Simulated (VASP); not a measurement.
# CaTlBr3 (P4/mmm) in VASP: single point with HSE06

Aim: the single point of CaTlBr3 with HSE06.

All numbers are computed with VASP 6.6.1; they aren't measurements. Logs are shortened: lines on timing, memory, paths and dates and some standing lists are left out, and cuts for length are marked.

### 1 The cell of the first run

Symmetry: P4/mmm, No. 123, tetragonal system. Conventional cell: a = 5.856 Å, b = 5.856 Å, c = 5.564 Å, α = 90.00°, β = 90.00°, γ = 90.00°. Tl (site symmetry 4/mmm) has 12 Br at 4.04 to 4.14 Å and 8 Ca at 4.99 Å within 5.3 Å. Within 3.7 Å of Ca (site symmetry 4/mmm) lie 6 Br at 2.78 to 2.93 Å. Br (site symmetry 4/mmm) has 2 Ca at 2.78 Å within 3.7 Å. Within 4.2 Å of Br (site symmetry mmm) lie 2 Ca at 2.93 Å and 4 Tl at 4.04 Å and 8 Br at 4.04 to 4.14 Å.

### 2 Single point, HSE06 (epitaxial xy strain +4.0%)

The input, POSCAR:

```
CaTlBr3
1.0
    5.8562919815      0.0000000000      0.0000000000
    0.0000000000      5.8562919815      0.0000000000
    0.0000000000      0.0000000000      5.5638468718
Tl Ca Br
1 1 3
Direct
    0.0000000000      0.0000000000      0.0000000000
    0.5000000000      0.5000000000      0.5000000000
    0.5000000000      0.5000000000      0.0000000000
    0.5000000000      0.0000000000      0.5000000000
    0.0000000000      0.5000000000      0.5000000000
```

The input, INCAR.step1:

```
PREC = Accurate
ENCUT = 520
EDIFF = 1E-5
ISMEAR = 0
SIGMA = 0.01
LREAL = False
LASPH = True
NELM = 80
ALGO = Normal
ISIF = 2
LWAVE = True
LCHARG = False
GGA = PE
NBANDS = 30
KPAR = 4
```

The input, INCAR.step2:

```
PREC = Accurate
ENCUT = 520
EDIFF = 1E-6
ISMEAR = 0
SIGMA = 0.01
LREAL = False
LASPH = True
NELM = 80
ALGO = Normal
ISIF = 2
LWAVE = False
LCHARG = False
GGA = PE
LHFCALC = True
HFSCREEN = 0.2079
PRECFOCK = Fast
ISTART = 1
NBANDS = 30
KPAR = 4
```

The input, KPOINTS:

```
Automatic mesh
0
Gamma
  4 4 4
```

Potentials or basis: VASP PAW PBE potentials, release 64 (Tl_d, Ca_sv, Br).

On the command line:

```sh
$ cat potpaw_PBE.64/Tl_d/POTCAR potpaw_PBE.64/Ca_sv/POTCAR potpaw_PBE.64/Br/POTCAR > POTCAR
$ cp INCAR.step1 INCAR
$ mpirun -np 4 vasp_std > vasp.out
$ cp INCAR.step2 INCAR
$ mpirun -np 4 vasp_std > vasp.out
```

OUTCAR:

```text
PREC = Accurate
   ENCUT = 520
   EDIFF = 1E-6
   ISMEAR = 0
   LREAL = False
   LASPH = True
   NELM = 80
   ISIF = 2
   GGA = PE
   LHFCALC = True
   HFSCREEN = 0.2079
   PRECFOCK = Fast
   ISTART = 1

 ion  position               nearest neighbor table
   1  0.000  0.000  0.000-
   2  0.500  0.500  0.500-   3 2.78   3 2.78   5 2.93   4 2.93   4 2.93   5 2.93
   3  0.500  0.500  0.000-   2 2.78   2 2.78
   4  0.500  0.000  0.500-   2 2.93   2 2.93
   5  0.000  0.500  0.500-   2 2.93   2 2.93

  LATTYP: Found a simple tetragonal cell.
 ALAT       =     5.8562919815
 C/A-ratio  =     0.9500630927

  Lattice vectors:

 A1 = (   5.8562919815,   0.0000000000,   0.0000000000)
 A2 = (   0.0000000000,   5.8562919815,   0.0000000000)
 A3 = (   0.0000000000,   0.0000000000,   5.5638468718)

Analysis of symmetry for initial positions (statically):
=====================================================================
 Subroutine PRICEL returns:
 Original cell was already a primitive cell.

 Routine SETGRP: Setting up the symmetry group for a
 simple tetragonal supercell.

 Subroutine GETGRP returns: Found 16 space group operations
 (whereof 16 operations were pure point group operations)
 out of a pool of 16 trial point group operations.

The static configuration has the point symmetry D_4h.

Analysis of symmetry for dynamics (positions and initial velocities):
=====================================================================
 Subroutine PRICEL returns:
 Original cell was already a primitive cell.

 Routine SETGRP: Setting up the symmetry group for a
 simple tetragonal supercell.

 Subroutine GETGRP returns: Found 16 space group operations
 (whereof 16 operations were pure point group operations)
 out of a pool of 16 trial point group operations.

The dynamic configuration has the point symmetry D_4h.

 Subroutine INISYM returns: Found 16 space group operations
 (whereof 16 operations are pure point group operations),
 and found     1 'primitive' translations

----------------------------------------------------------------------------------------

                                     Primitive cell

  volume of cell :     190.8186

  direct lattice vectors                    reciprocal lattice vectors
     5.856291982  0.000000000  0.000000000     0.170756513  0.000000000  0.000000000
     0.000000000  5.856291982  0.000000000     0.000000000  0.170756513  0.000000000
     0.000000000  0.000000000  5.563846872     0.000000000  0.000000000  0.179731762

  length of vectors
     5.856291982  5.856291982  5.563846872     0.170756513  0.170756513  0.179731762

  position of ions in fractional coordinates (direct lattice)
     0.000000000  0.000000000  0.000000000
     0.500000000  0.500000000  0.500000000
     0.500000000  0.500000000  0.000000000
     0.500000000  0.000000000  0.500000000
     0.000000000  0.500000000  0.500000000

  ion indices of the primitive-cell ions
   primitive index   ion index
                 1           1
                 2           2
                 3           3
                 4           4
                 5           5

----------------------------------------------------------------------------------------

 KPOINTS: Automatic mesh

Automatic generation of k-mesh.
 Grid dimensions read from file:
 generate k-points for:    4    4    4

 Generating k-lattice:

  Cartesian coordinates                     Fractional coordinates (reciprocal lattice)
     0.042689128  0.000000000  0.000000000     0.250000000  0.000000000  0.000000000
     0.000000000  0.042689128  0.000000000     0.000000000  0.250000000  0.000000000
     0.000000000  0.000000000  0.044932940     0.000000000  0.000000000  0.250000000

  Length of vectors
     0.042689128  0.042689128  0.044932940

  Shift w.r.t. Gamma in fractional coordinates (k-lattice)
     0.000000000  0.000000000  0.000000000

 Subroutine IBZKPT returns following result:
 ===========================================

 Found     18 irreducible k-points:

 Following reciprocal coordinates:
            Coordinates               Weight
  0.000000  0.000000  0.000000      1.000000
  0.250000  0.000000  0.000000      4.000000
  0.500000  0.000000  0.000000      2.000000
  0.250000  0.250000  0.000000      4.000000
  0.500000  0.250000  0.000000      4.000000
  0.500000  0.500000  0.000000      1.000000
[... 10 lines left out ...]
  0.500000  0.250000  0.500000      4.000000
  0.500000  0.500000  0.500000      1.000000
   k-points           NKPTS =     18   k-points in BZ     NKDIM =     64   number of bands    NBANDS=     30
   number of dos      NEDOS =    301   number of ions     NIONS =      5
   total plane-waves  NPLWV =  96768
   dimension x,y,z NGX =    48 NGY =   48 NGZ =   42
   dimension x,y,z NGXF=    96 NGYF=   96 NGZF=   84
   ions per type =               1   1   3
   NGX,Y,Z   is equivalent  to a cutoff of  13.63, 13.63, 12.55 a.u.
   NGXF,Y,Z  is equivalent  to a cutoff of  27.25, 27.25, 25.10 a.u.
 SYSTEM =  unknown system
   PREC   = accura    normal or accurate (medium, high low for compatibility)
   ISTART =      1    job   : 0-new  1-cont  2-samecut
   ICHARG =      0    charge: 1-file 2-atom 10-const
   ISPIN  =      1    spin polarized calculation?
   LNONCOLLINEAR =      F non collinear calculations
   LSORBIT =      F    spin-orbit coupling
   LASPH  =      T    aspherical Exc in radial PAW
   ENCUT  =  520.0 eV  38.22 Ry    6.18 a.u.  10.89 10.89 10.35*2*pi/ulx,y,z
   NELM   =     80;   NELMIN=  2; NELMDL=  0     # of ELM steps
   EDIFF  = 0.1E-05   stopping-criterion for ELM
   LREAL  =      F    real-space projection
   EDIFFG = 0.1E-04   stopping-criterion for IOM
   NSW    =      0    number of steps for IOM
   IBRION =     -1    ionic relax: 0-MD 1-quasi-New 2-CG
   NFREE  =      0    steps in history (QN), initial steepest desc. (CG)
   ISIF   =      2    stress and relaxation
   ISYM   =      3    0-nonsym 1-usesym 2-fastsym
   POTIM  = 0.5000    time-step for ionic-motion
   TEBEG  =    0.0;   TEEND  =   0.0 temperature during run
   PSTRESS=    0.0 pullay stress
   NELECT =      44.0000    total number of electrons
   NUPDOWN=      -1.0000    fix difference up-down
   EMIN   =  10.00;   EMAX   =-10.00  energy-range for DOS
   EFERMI =   0.00;   METHOD = LEGACY
   ISMEAR =     0;   SIGMA  =   0.01  broadening in eV -4-tet -1-fermi 0-gaus
   EFERMI_NEDOS =   21; number of points for ismear=-14 and -15
   IALGO  =     38    algorithm
   IMIX   =      1    mixing-type and parameters
     AMIX     =   0.40;   BMIX     =  1.00
     AMIX_MAG =   1.60;   BMIX_MAG =  1.00
  volume/ion in A,a.u.               =      38.16       257.54
  Fermi-wavevector in a.u.,A,eV,Ry     =   1.003889  1.897074 13.711847  1.007792
  Thomas-Fermi vector in A             =   2.136469
   LORBIT       =      0    0 simple, 1 ext, 2 COOP (PROOUT), +10 PAW based schemes
   GGA     = PE    functional components
   LHFCALC =     T    Hartree Fock is set to
   PRECFOCK=fast      Normal, Fast or Accurate (Low or Medium for compatibility)
   ENCUT4O =  -1.0   cutoff for four orbital integrals eV
   NKREDX  =     1    reduce k-point grid by
   NKREDY  =     1    reduce k-point grid by
   NKREDZ  =     1    reduce k-point grid by
   AEXX    =    0.2500 exact exchange contribution
   HFSCREEN=    0.2079 screening length (either q_TF or 0.3 A-1)
   HFSCREENC=   0.2079 screening length for correlation (either q_TF or 0.3 A-1)
   ENCUTFOCK=  -1.0 apply spherical cutoff to Coloumb kernel
   IVDW    =     0    specifies the selected vdW correction
   LEPSILON=     F    determine dielectric tensor
   LRPA    =     F    only Hartree local field effects (RPA)
 non-spin polarized calculation
 Gauss-broadening in eV      SIGMA  =   0.01
  energy-cutoff  :      520.00
  volume of cell :      190.82
 maximum number of plane-waves:      5176
 NGX is ok and might be reduce to    48
  NGX = 24; NGY = 24; NGZ = 24

 number of electron      44.0000000 magnetization

 Free energy of the ion-electron system (eV)
  ---------------------------------------------------
  ext. energy  EPLUGINS =         0.00000000
  ---------------------------------------------------
  free energy    TOTEN  =       -19.43479025 eV

  energy without entropy =      -19.43479025  energy(sigma->0) =      -19.43479025

 E-fermi :  -1.1163     XC(G=0):  -6.3711

 val. band max:       -1.1895830925   @ k =   0.5000   0.0000   0.5000
 cond. band min:       3.0184471154   @ k =   0.0000   0.0000   0.5000
 fundamental gap:      4.2080302079
 Fermi energy:        -1.1163274670

 k-point     1 :       0.0000    0.0000    0.0000
  band No.  band energies     occupation
      1     -43.1854      2.00000
      2     -22.7626      2.00000
      3     -22.7367      2.00000
      4     -22.7367      2.00000
      5     -15.3332      2.00000
      6     -14.9731      2.00000
[... 22 lines left out ...]
     29       5.4352      0.00000
     30       6.3180      0.00000

 k-point     2 :       0.2500    0.0000    0.0000
  band No.  band energies     occupation
      1     -43.1854      2.00000
      2     -22.7625      2.00000
      3     -22.7428      2.00000
      4     -22.7365      2.00000
      5     -15.2945      2.00000
      6     -14.9630      2.00000
[... 22 lines left out ...]
     29       6.0596      0.00000
     30       6.5022      0.00000

 k-point     3 :       0.5000    0.0000    0.0000
  band No.  band energies     occupation
      1     -43.1854      2.00000
      2     -22.7623      2.00000
      3     -22.7489      2.00000
      4     -22.7364      2.00000
      5     -15.2557      2.00000
      6     -14.9433      2.00000
[... 22 lines left out ...]
     29       6.3280      0.00000
     30       6.5182      0.00000

 k-point     4 :       0.2500    0.2500    0.0000
  band No.  band energies     occupation
      1     -43.1854      2.00000
      2     -22.7623      2.00000
      3     -22.7427      2.00000
      4     -22.7427      2.00000
      5     -15.2589      2.00000
      6     -14.9526      2.00000
[... 418 lines left out ...]
     29       6.9146      0.00000
     30       7.0203      0.00000

 k-point    17 :       0.5000    0.2500    0.5000
  band No.  band energies     occupation
      1     -43.1854      2.00000
      2     -22.7901      2.00000
      3     -22.7481      2.00000
      4     -22.7418      2.00000
      5     -15.0272      2.00000
      6     -14.9619      2.00000
[... 22 lines left out ...]
     29       7.0620      0.00000
     30       7.7343      0.00000

 k-point    18 :       0.5000    0.5000    0.5000
  band No.  band energies     occupation
      1     -43.1854      2.00000
      2     -22.7899      2.00000
      3     -22.7479      2.00000
      4     -22.7479      2.00000
      5     -15.0263      2.00000
      6     -14.9168      2.00000
[... 22 lines left out ...]
     29       7.0883      0.00000
     30       7.0883      0.00000

------------------------ aborting loop because EDIFF is reached ----------------------------------------

  FORCE on cell =-STRESS in cart. coord.  units (eV):
  Direction    XX          YY          ZZ          XY          YZ          ZX
  --------------------------------------------------------------------------------------
  -------------------------------------------------------------------------------------
  Total       -1.5631571     -1.5631571      0.6103752      0.0000000      0.0000000      0.0000000
  in kB      -13.1247969    -13.1247969      5.1249167      0.0000000      0.0000000      0.0000000
  external PRESSURE =      -7.0415590 kB  Pullay stress =       0.0000000 kB

 VOLUME and BASIS-vectors are now :
 -----------------------------------------------------------------------------
  energy-cutoff  :      520.00
  volume of cell :      190.82
      direct lattice vectors                 reciprocal lattice vectors
     5.856291982  0.000000000  0.000000000     0.170756513  0.000000000  0.000000000
     0.000000000  5.856291982  0.000000000     0.000000000  0.170756513  0.000000000
     0.000000000  0.000000000  5.563846872     0.000000000  0.000000000  0.179731762

 POSITION                                       TOTAL-FORCE (eV/Angst)
 -----------------------------------------------------------------------------------
      0.00000      0.00000      0.00000         0.000000      0.000000      0.000000
      2.92815      2.92815      2.78192         0.000000      0.000000      0.000000
      2.92815      2.92815      0.00000         0.000000      0.000000      0.000000
      2.92815      0.00000      2.78192         0.000000      0.000000      0.000000
      0.00000      2.92815      2.78192         0.000000      0.000000      0.000000
 -----------------------------------------------------------------------------------
    total drift:                                0.000001      0.000001     -0.000000

  FREE ENERGIE OF THE ION-ELECTRON SYSTEM (eV)
  ---------------------------------------------------
  free  energy   TOTEN  =       -19.4347902463 eV

  energy  without entropy=      -19.4347902463  energy(sigma->0) =      -19.43479025
```

Run time: 14 min. Hardware: 4 MPI ranks of Intel Xeon 6975P-C (Granite Rapids), shared host; peak memory 0.51 GiB.

Results:

```
Free energy            : -19.4348 eV
Pressure               : -0.7 GPa
Band gap on the k mesh : 4.21 eV (least direct gap 4.65 eV)
```

Stress tensor (GPa, compression positive):
```
-1.31  0.00  0.00
 0.00 -1.31  0.00
 0.00  0.00  0.51
```

Levels at points of the mesh, in eV from the valence-band top:
| k point | band 20 | band 21 | band 22 | band 23 | band 24 | band 25 |
| --- | --- | --- | --- | --- | --- | --- |
| (0.00, 0.00, 0.00) | -0.41 | -0.39 | -0.39 | 5.96 | 5.96 | 6.07 |
| (0.50, 0.00, 0.00) | -0.60 | -0.42 | -0.41 | 4.34 | 5.49 | 5.56 |
| (0.50, 0.50, 0.00) | -0.84 | -0.84 | -0.07 | 5.06 | 5.06 | 5.10 |
| (0.00, 0.00, 0.50) | -0.57 | -0.45 | -0.45 | 4.21 | 5.37 | 5.37 |
| (0.50, 0.00, 0.50) | -1.02 | -0.88 | 0.00 | 4.95 | 5.12 | 5.27 |
| (0.50, 0.50, 0.50) | -0.07 | -0.01 | -0.01 | 5.82 | 5.83 | 5.83 |

Caveat: the cell differs from its parent crystal (epitaxial xy strain +4.0%); the PAW data sets were made with another functional, which shifts forces and pressure a little; spin-orbit coupling is left out, which moves the levels of the heavy elements. A k mesh can miss the band edges.
